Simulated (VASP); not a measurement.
**Gap, carriers and strain in Be2Ge (Fm-3m)**

Wanted: where the band edges of Be2Ge lie, how heavy the carriers are and how strain moves the gap. The cell is generated by rule, not measured, and may not be a known phase.

Calculated with VASP 6.6.1; PBEsol; plane waves and PAW (Ge_d, Be), in the first sound run; inputs show where later runs differ.

The structure was built from a prototype and need not be the compound's stable phase.

## Step 1: The structure

Symmetry: Fm-3m, No. 225, cubic system. Conventional cell: a = 5.209 Å, b = 5.209 Å, c = 5.209 Å, α = 90.00°, β = 90.00°, γ = 90.00°. Nearest to Ge lie 8 Be at 2.26 Å. Nearest to Be lie 4 Ge at 2.26 Å. Farther neighbours are not listed.

## Step 2: Relaxation of the atoms

The cell is kept as given; the atoms are relaxed first, so that no residual force shifts the band edges.

INCAR

```
SYSTEM = Be2Ge
PREC = Accurate
ENCUT = 410
EDIFF = 1E-06
NELM = 100
ISMEAR = 0
SIGMA = 0.02
LREAL = .FALSE.
ALGO = Normal
GGA = PS
NBANDS = 15
LORBIT = 11
LWAVE = .FALSE.
LCHARG = .FALSE.
KPAR = 4
IBRION = 2
NSW = 40
ISIF = 2
EDIFFG = -0.005
```

POSCAR

```
Be2Ge
1.0
    0.0000000000      2.6046600000      2.6046600000
    2.6046600000      0.0000000000      2.6046600000
    2.6046600000      2.6046600000      0.0000000000
Ge Be
1 2
Direct
    0.0000000000      0.0000000000      0.0000000000
    0.2500000000      0.2500000000      0.2500000000
    0.7500000000      0.7500000000      0.7500000000
```

KPOINTS

```
Automatic mesh
0
Gamma
10 10 10
0 0 0
```

Potentials, in the order of the species: Ge_d and Be (PBE family, release 64).

The run is started by

```console
$ mpirun -np 4 vasp_std
```

Log:

```text
[banner, memory and clock lines left out]
running    4 mpi-ranks, on    1 nodes
 distrk:  each k-point on    1 cores,    4 groups
 distr:  one band on    1 cores,    1 groups

 POSCAR found type information on POSCAR GeBe
 POSCAR found :  2 types and       3 ions
|                                                                             |
|               ----> ADVICE to this user running VASP <----                  |
|                                                                             |
|     You enforced a specific xc type in the INCAR file but a different       |
|     [... a line on the potential file left out ...]
|     I HOPE YOU KNOW WHAT YOU ARE DOING!                                     |
|                                                                             |

 LDA part: xc-table for (Slater+PW92), standard interpolation
 POSCAR, INCAR and KPOINTS ok, starting setup
 FFT: planning ... GRIDC
 FFT: planning ... GRID_SOFT
 FFT: planning ... GRID
 WAVECAR not read
 entering main loop
       N       E                     dE             d eps       ncg     rms          rms(c)
DAV:   1     0.739351449613E+02    0.73935E+02   -0.79251E+03  1522   0.232E+03
DAV:   2    -0.363990389649E+01   -0.77575E+02   -0.74631E+02  1501   0.404E+02
DAV:   3    -0.122322904756E+02   -0.85924E+01   -0.85491E+01  1865   0.889E+01
DAV:   4    -0.123961653819E+02   -0.16387E+00   -0.16386E+00  1606   0.138E+01
DAV:   5    -0.123986159742E+02   -0.24506E-02   -0.24506E-02  1914   0.193E+00    0.352E+00
DAV:   6    -0.122743704595E+02    0.12425E+00   -0.39060E-02  1734   0.329E+00    0.196E+00
DAV:   7    -0.122165663444E+02    0.57804E-01   -0.48958E-02  1825   0.283E+00    0.203E-01
DAV:   8    -0.122163122584E+02    0.25409E-03   -0.23181E-03  1802   0.783E-01    0.786E-02
DAV:   9    -0.122163392077E+02   -0.26949E-04   -0.19412E-04  1802   0.106E-01    0.233E-02
DAV:  10    -0.122163376491E+02    0.15586E-05   -0.61868E-06  1795   0.205E-02    0.545E-03
DAV:  11    -0.122163385239E+02   -0.87482E-06   -0.17449E-06  1515   0.204E-02
   1 F= -.12216339E+02 E0= -.12216189E+02  d E =-.122163E+02
 curvature:   0.00 expect dE= 0.000E+00 dE for cont linesearch  0.000E+00
 trial: gam= 0.00000 g(F)=  0.440E-48 g(S)=  0.000E+00 ort = 0.000E+00 (trialstep = 0.100E+01)
 search vector abs. value=  0.100E-09
 reached required accuracy - stopping structural energy minimisation
```

Run time: 2.2 s. Hardware: 4 MPI ranks of Intel Xeon 6975P-C (Granite Rapids), shared host; peak memory 0.53 GiB; 6.3 s of CPU time.

The logs omit lines about the potential files and the build; timing stands in the text.

From OUTCAR (step 2):

```text
ion  position               nearest neighbor table
   1  0.000  0.000  0.000-   3 2.26   3 2.26   3 2.26   2 2.26   3 2.26   2 2.26   2 2.26   2 2.26

  LATTYP: Found a face centered cubic cell.
 ALAT       =     5.2093200000

 Subroutine GETGRP returns: Found 48 space group operations
 (whereof 48 operations were pure point group operations)

The static configuration has the point symmetry O_h .

 Found     47 irreducible k-points:

   k-points           NKPTS =     47   k-points in BZ     NKDIM =     47   number of bands    NBANDS=     15

   dimension x,y,z NGX =    24 NGY =   24 NGZ =   24
   dimension x,y,z NGXF=    48 NGYF=   48 NGZF=   48

   ENCUT  =  410.0 eV  30.13 Ry    5.49 a.u.   6.08  6.08  6.08*2*pi/ulx,y,z

   NELECT =      18.0000    total number of electrons

 k-points in reciprocal lattice and weights: Automatic mesh
   0.00000000  0.00000000  0.00000000       0.001
   0.10000000  0.00000000  0.00000000       0.008
   0.20000000  0.00000000  0.00000000       0.008
   0.30000000  0.00000000  0.00000000       0.008
   0.40000000  0.00000000  0.00000000       0.008
   0.50000000  0.00000000  0.00000000       0.004
   0.10000000  0.10000000  0.00000000       0.006
   0.20000000  0.10000000  0.00000000       0.024
   0.30000000  0.10000000  0.00000000       0.024
[...]
-0.30000000  0.40000000  0.20000000       0.024
  -0.30000000  0.50000000  0.20000000       0.012

 average (electrostatic) potential at core
       1 -71.8902       2 -33.8897       3 -33.8897

 E-fermi :   7.4515

 k-point     1 :       0.0000    0.0000    0.0000
  band No.  band energies     occupation
    ...
      2     -17.5878      2.00000
      3     -17.5878      2.00000
      4     -17.5268      2.00000
      5     -17.5268      2.00000
      6      -6.1174      2.00000
      7       7.9125      0.00000
      8       7.9125      0.00000
      9       7.9125      0.00000
     10       7.9541      0.00000
     11       7.9541      0.00000
    ...

 k-point     2 :       0.1000    0.0000    0.0000
  band No.  band energies     occupation
    ...
      5     -17.5268      2.00000
      6      -5.9836      2.00000
      7       5.7976      2.00000
      8       7.0481      2.00000
      9       7.0481      2.00000
     10       8.8630      0.00000
     11       8.8630      0.00000
     12       9.3200      0.00000
     13      12.9091      0.00000
     14      13.7039      0.00000
    ...

 k-point     3 :       0.2000    0.0000    0.0000
  band No.  band energies     occupation
    ...
      5     -17.5266      2.00000
      6      -5.5874      2.00000
      7       3.5744      2.00000
      8       6.3493      2.00000
      9       6.3493      2.00000
     10       9.4111      0.00000
     11       9.4111      0.00000
     12       9.7900      0.00000
     13      13.2710      0.00000
     14      13.4826      0.00000
    ...

  Total        1.6839570      1.6839570      1.6839570      0.0000000      0.0000000      0.0000000
  in kB       76.3411066     76.3411066     76.3411066      0.0000000      0.0000000      0.0000000
  external PRESSURE =      76.3411066 kB  Pullay stress =       0.0000000 kB

  energy-cutoff  :      410.00
  volume of cell :       35.34
      direct lattice vectors                 reciprocal lattice vectors
     0.000000000  2.604660000  2.604660000    -0.191963634  0.191963634  0.191963634
     2.604660000  0.000000000  2.604660000     0.191963634 -0.191963634  0.191963634
     2.604660000  2.604660000  0.000000000     0.191963634  0.191963634 -0.191963634

 POSITION                                       TOTAL-FORCE (eV/Angst)
 -----------------------------------------------------------------------------------
      0.00000      0.00000      0.00000        -0.000000     -0.000000      0.000000
      1.30233      1.30233      1.30233        -0.000000      0.000000     -0.000000
      3.90699      3.90699      3.90699         0.000000     -0.000000      0.000000
 -----------------------------------------------------------------------------------
    total drift:                               -0.000000      0.000000      0.000000

  FREE ENERGIE OF THE ION-ELECTRON SYSTEM (eV)
  ---------------------------------------------------
  free  energy   TOTEN  =       -12.2163385239 eV

  energy  without entropy=      -12.2160388326  energy(sigma->0) =      -12.21618868

 reached required accuracy - stopping structural energy minimisation

 total charge
# of ion       s       p       d       tot
------------------------------------------
    1        1.090   1.658  10.013  12.761
    2        0.379   0.650   0.000   1.029
    3        0.379   0.650   0.000   1.029
--------------------------------------------------
tot          1.847   2.959  10.013  14.820

[... 3 further parts left out ...]
```

The PAW data sets were made with PBE, which is usual practice but a small mismatch for other functionals. The run keeps the 48 symmetry operations of its start, so it cannot find a distortion of lower symmetry.

The forces vanish from the start, and no atom moves.

Numbers from this step:

```
SCF cycles              : 11
electrons               : 18
bands                   : 15
irreducible k-points    : 47
symmetry operations     : 48
free energy (TOTEN)     : -12.22 eV
energy at zero smearing : -12.22 eV
Fermi energy            : 7.452 eV
pressure                : 7.634 GPa
metallic                : yes
```

## Step 3: Bands on a dense mesh

A dense even mesh and a path are solved together, since either alone can miss a band edge.

Changes to INCAR since step 2:

```diff
@@ -10,3 +10,3 @@
 GGA = PS
-NBANDS = 15
+NBANDS = 22
 LORBIT = 11
@@ -15,5 +15,2 @@
 KPAR = 4
-IBRION = 2
-NSW = 40
 ISIF = 2
-EDIFFG = -0.005
```

POSCAR is that of step 2.

KPOINTS

```
Automatic mesh
0
Gamma
14 14 14
0 0 0
```

KPOINTS_OPT

```
Line mode
24
Line-mode
Reciprocal
  0.00000000   0.00000000   0.00000000 GAMMA
  0.50000000   0.00000000   0.50000000 X

  0.50000000   0.00000000   0.50000000 X
  0.50000000   0.25000000   0.75000000 W

  0.50000000   0.25000000   0.75000000 W
  0.37500000   0.37500000   0.75000000 K

  0.37500000   0.37500000   0.75000000 K
  0.00000000   0.00000000   0.00000000 GAMMA

  0.00000000   0.00000000   0.00000000 GAMMA
  0.50000000   0.50000000   0.50000000 L

  0.50000000   0.50000000   0.50000000 L
  0.62500000   0.25000000   0.62500000 U

  0.62500000   0.25000000   0.62500000 U
  0.50000000   0.25000000   0.75000000 W

  0.50000000   0.25000000   0.75000000 W
  0.50000000   0.50000000   0.50000000 L

  0.50000000   0.50000000   0.50000000 L
  0.37500000   0.37500000   0.75000000 K

  0.62500000   0.25000000   0.62500000 U
  0.50000000   0.00000000   0.50000000 X
```

The run is started by

```console
$ mpirun -np 4 vasp_std
```

Log:

```text
[banner, memory and clock lines left out]
running    4 mpi-ranks, on    1 nodes
 distrk:  each k-point on    1 cores,    4 groups
 distr:  one band on    1 cores,    1 groups

 POSCAR found type information on POSCAR GeBe
 POSCAR found :  2 types and       3 ions
 [... a notice as in an earlier step ...]

 LDA part: xc-table for (Slater+PW92), standard interpolation
 POSCAR, INCAR and KPOINTS ok, starting setup
 FFT: planning ... GRIDC
 FFT: planning ... GRID_SOFT
 FFT: planning ... GRID
 WAVECAR not read
 entering main loop
       N       E                     dE             d eps       ncg     rms          rms(c)
DAV:   1     0.105655055846E+03    0.10566E+03   -0.68131E+03  5864   0.155E+03
DAV:   2     0.278247445326E+01   -0.10287E+03   -0.95889E+02  4938   0.448E+02
DAV:   3    -0.120501753988E+02   -0.14833E+02   -0.14707E+02  5560   0.783E+01
DAV:   4    -0.123960615729E+02   -0.34589E+00   -0.34579E+00  5284   0.137E+01
DAV:   5    -0.123996359914E+02   -0.35744E-02   -0.35744E-02  5442   0.161E+00    0.352E+00
DAV:   6    -0.122754970998E+02    0.12414E+00   -0.30667E-02  6276   0.226E+00    0.196E+00
DAV:   7    -0.122165935716E+02    0.58904E-01   -0.37625E-02  6244   0.190E+00    0.201E-01
DAV:   8    -0.122164389569E+02    0.15461E-03   -0.24493E-03  5122   0.559E-01    0.820E-02
DAV:   9    -0.122164811150E+02   -0.42158E-04   -0.90644E-05  5350   0.610E-02    0.164E-02
DAV:  10    -0.122164848497E+02   -0.37347E-05   -0.59482E-06  5298   0.202E-02    0.828E-03
DAV:  11    -0.122164852959E+02   -0.44628E-06   -0.20480E-06  5086   0.158E-02
   1 F= -.12216485E+02 E0= -.12216421E+02  d E =-.127633E-03
 Start KPOINTS_OPT (optional k-point list driver)
k-point batch [1-104\240]
       N       E                     dE             ncg
DAV:   1    -0.473195179476E+04   -0.51647E+05     5902
DAV:   2    -0.154493527297E+05   -0.10717E+05     4768
DAV:   3    -0.169806961890E+05   -0.15313E+04     5646
DAV:   4    -0.170167122444E+05   -0.36016E+02     5290
DAV:   5    -0.170170719938E+05   -0.35975E+00     5442
DAV:   6    -0.170170782816E+05   -0.62878E-02     5426
DAV:   7    -0.170170784307E+05   -0.14906E-03     5494
DAV:   8    -0.170170784344E+05   -0.37368E-05     4146
DAV:   9    -0.170170784348E+05   -0.39649E-06     3578
[...]
k-point batch [209-240\240]
       N       E                     dE             ncg
DAV:   1     0.419574416051E+05   -0.22380E+05     1862
DAV:   2     0.386835077987E+05   -0.32739E+04     1502
DAV:   3     0.382254213190E+05   -0.45809E+03     1832
DAV:   4     0.382147234731E+05   -0.10698E+02     1636
DAV:   5     0.382146170810E+05   -0.10639E+00     1726
DAV:   6     0.382146151941E+05   -0.18868E-02     1612
DAV:   7     0.382146151481E+05   -0.46021E-04     1752
DAV:   8     0.382146151469E+05   -0.12409E-05     1312
DAV:   9     0.382146151468E+05   -0.10977E-06     1246
```

It took 9 s on 4 MPI ranks; peak memory 0.77 GiB; 34 s of CPU time.

Parts of OUTCAR (step 3):

```text
The static configuration has the point symmetry O_h .

 Found    104 irreducible k-points:

   k-points           NKPTS =    104   k-points in BZ     NKDIM =    104   number of bands    NBANDS=     22

   NELECT =      18.0000    total number of electrons

 E-fermi :   7.3848

 k-point     1 :       0.0000    0.0000    0.0000
  band No.  band energies     occupation
    ...
      2     -17.5715      2.00000
      3     -17.5715      2.00000
      4     -17.5104      2.00000
      5     -17.5104      2.00000
      6      -6.1128      2.00000
      7       7.9192      0.00000
      8       7.9192      0.00000
      9       7.9192      0.00000
     10       7.9547      0.00000
     11       7.9547      0.00000
    ...

 k-point     2 :       0.0714    0.0000    0.0000
  band No.  band energies     occupation
    ...
      5     -17.5105      2.00000
      6      -6.0444      2.00000
      7       6.4418      2.00000
      8       7.2888      2.00000
      9       7.2888      2.00000
     10       8.6141      0.00000
     11       8.6141      0.00000
     12       9.0405      0.00000
     13      12.7273      0.00000
     14      13.9069      0.00000
    ...

  Total        1.6730361      1.6730361      1.6730361     -0.0000000     -0.0000000      0.0000000
  in kB       75.8460155     75.8460155     75.8460155     -0.0000000     -0.0000000      0.0000000
  external PRESSURE =      75.8460155 kB  Pullay stress =       0.0000000 kB

 POSITION                                       TOTAL-FORCE (eV/Angst)
 -----------------------------------------------------------------------------------
      0.00000      0.00000      0.00000        -0.000000     -0.000000      0.000000
      1.30233      1.30233      1.30233         0.000000      0.000000      0.000000
      3.90699      3.90699      3.90699        -0.000000     -0.000000     -0.000000
 -----------------------------------------------------------------------------------
    total drift:                               -0.000000      0.000000      0.000000

  FREE ENERGIE OF THE ION-ELECTRON SYSTEM (eV)
  ---------------------------------------------------
  free  energy   TOTEN  =       -12.2164852959 eV

  energy  without entropy=      -12.2163576632  energy(sigma->0) =      -12.21642148

 total charge
# of ion       s       p       d       tot
------------------------------------------
    1        1.088   1.664  10.012  12.765
    2        0.376   0.652   0.000   1.028
    3        0.376   0.652   0.000   1.028
--------------------------------------------------
tot          1.841   2.968  10.012  14.821

[... 6 parts as in an earlier step ...]

[... 6 further parts left out ...]
```

This step gave:

```yaml
bands: 22
irreducible_k_points: 104
fermi_energy: 7.385 eV
pressure: 7.585 GPa
```

The electronic bands at the labelled points (eV, zero at the Fermi level; # counts the bands kept):

```csv
point,#1,#2,#3,#4,#5,#6,#7
Γ,0.53,0.53,0.53,0.57,0.57,0.57,5.08
0.48 of the way,-3.12,-3.12,-3.11,0.31,1.87,5.09,5.09
X,-7.18,-4.59,-4.59,-0.16,0.07,8.39,8.39
0.48 of the way,-6.95,-5.21,-5.17,1.09,1.25,6.63,8.58
W,-6.21,-6.21,-5.76,3.60,3.60,4.61,4.62
0.48 of the way,-6.55,-6.36,-4.84,1.66,3.81,4.96,6.55
K,-6.67,-6.51,-3.96,0.39,3.65,5.96,7.64
0.48 of the way,-5.09,-4.19,-1.26,2.07,2.09,4.88,5.11
Γ,0.53,0.53,0.53,0.57,0.57,0.57,5.08
0.48 of the way,-4.63,-1.25,-1.25,2.03,2.03,2.47,5.90
L,-8.20,-1.87,-1.87,1.37,1.37,2.55,5.75
0.52 of the way,-7.74,-4.32,-2.99,0.99,3.38,4.83,6.66
U,-6.67,-6.51,-3.96,0.39,3.65,5.96,7.64
0.48 of the way,-6.57,-6.38,-4.73,1.49,3.78,5.08,6.74
W,-6.21,-6.21,-5.76,3.60,3.60,4.61,4.62
0.48 of the way,-7.59,-4.57,-3.67,2.16,2.41,5.66,6.92
L,-8.20,-1.87,-1.87,1.37,1.37,2.55,5.75
0.48 of the way,-7.81,-4.06,-2.87,1.06,3.12,4.56,6.81
K,-6.67,-6.51,-3.96,0.39,3.65,5.96,7.64
jump to U,-6.67,-6.51,-3.96,0.39,3.65,5.96,7.64
0.48 of the way,-7.04,-5.43,-4.42,0.08,1.24,7.48,8.17
X,-7.18,-4.59,-4.59,-0.16,0.07,8.39,8.39
```

Of the projections kept (Ge, Be), the largest for each band there; the rest of the weight can lie on other orbitals:

```csv
point,#1,#2,#3,#4,#5,#6,#7
Γ,Ge 0.85,Ge 0.85,Ge 0.85,Be 0.79,Be 0.79,Be 0.79,Ge 0.80
X,Be 0.56,Ge 0.50,Ge 0.50,Ge 0.70,Be 0.78,Be 0.83,Be 0.83
W,Be 0.55,Be 0.55,Be 0.54,Be 0.77,Be 0.77,Be 0.54,Ge 1.00
K,Be 0.55,Be 0.55,Ge 0.51,Be 0.65,Be 0.57,Be 0.82,Be 0.75
Γ,Ge 0.85,Ge 0.85,Ge 0.85,Be 0.79,Be 0.79,Be 0.79,Ge 0.80
L,Be 0.57,Ge 0.61,Ge 0.61,Be 0.77,Be 0.77,Be 0.55,Be 0.94
```

The electronic bands as a text plot (rows in eV, shown from -8.0 to 6.9 only):

```
    6.5 |**   *        *   *     ***  *    **         *   *** *
    5.9 |               * * *   *   *******  * * *  *  ***   *
    5.3 |*   *      ***  *   *******         ** *  * *     **
    4.7 | *            * **  **             * *  **         *
    4.1 |   *        ***      *              *   *    *      *
    3.5 |  *         ** *  *   *           *   ** **      **
    2.8 |   *        *      *   *      **** *       *  ***    *
    2.2 | *         *        ****   ***    *     *   **   *
    1.6 |    *      *  *    * *  * **  *****          ****
    1.0 |*    *    *      **   **  *        **  *         ***  *
    0.4 |**********     **      ***           **             ****
   -0.3 | *     **             * * **                           *
   -0.9 | *                   *    * *
   -1.5 |  *                 *  *     ***
   -2.1 |  **               *  **   *    ***           ***
   -2.7 |   *              *   *           **         *   *
   -3.4 |    *            *   *              *       **   ***
   -4.0 |     **        **   **      *      * **             **
   -4.6 |     * ***    *                        *   **     *   **
   -5.2 |          **       **        *      *   * **          *
   -5.8 |      *     **    **                 *   **        *
   -6.5 |       *   ********           *       *****         **
   -7.1 |        ***      *             *     *     *       *****
   -7.7 |                                   **       **   **
         Γ       X    W  K        Γ      L     U  W     L   K|U X
```

At 7.6 GPa the cell is away from the equilibrium volume of this level: left free, it would expand.

(Part 1 of 3 ends here.)

[Lines on the potential files, build, host, timing and source positions are cut from VASP's logs without a mark.]

[Logs are printed without paths, hosts, clocks, repeated set-up lines and the standing remarks that a program may print on its own settings, such as how far it seeks lower states.]

[Hosts, paths, dates, database ids (printed as entryN), source tags and the programs' standing remarks are cut or masked in the printed files.]

[In band tables of VASP the shares of atoms and orbitals are scaled to a sum of 1 inside the atoms' spheres.]
